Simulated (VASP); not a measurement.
A cell of Sb (a7) near equilibrium:

```yaml
crystal:
  lattice:
    - [4.02128, -2.19293, -0.00189]
    - [4.02128, 2.19293, -0.00189]
    - [2.82710, 0.00000, 3.60376]
  atoms:
    - { symbol: Sb, position: [0.23296, 0.23296, 0.23296] }
    - { symbol: Sb, position: [0.76704, 0.76704, 0.76704] }
```

The numbers are results of PBE GGA, VASP's PBE PAW potentials (set 64) (plane waves; VASP), not measurements.

```tsv
run	ΔE (meV/atom)	σxx	σyy	σzz	largest shear component, with its sign (GPa)	largest force (eV/Å)
as it is	0.0	0.06	-0.02	-0.01	0.03	0.009
after one change	2.7	0.66	1.49	1.31	0.18	0.084
```
Stress is in GPa, positive when the cell is compressed.

Problem. Which change was made?
A) biaxial strain of -1.0 % in the yz plane
B) atom 1 (Sb) moved by -0.100 Å along y
C) atom 1 (Sb) moved by -0.200 Å along z
D) biaxial strain of -2.0 % in the yz plane

Solution. A, biaxial strain of -1.0 % in the yz plane

The compound is Sb in the a7 structure.
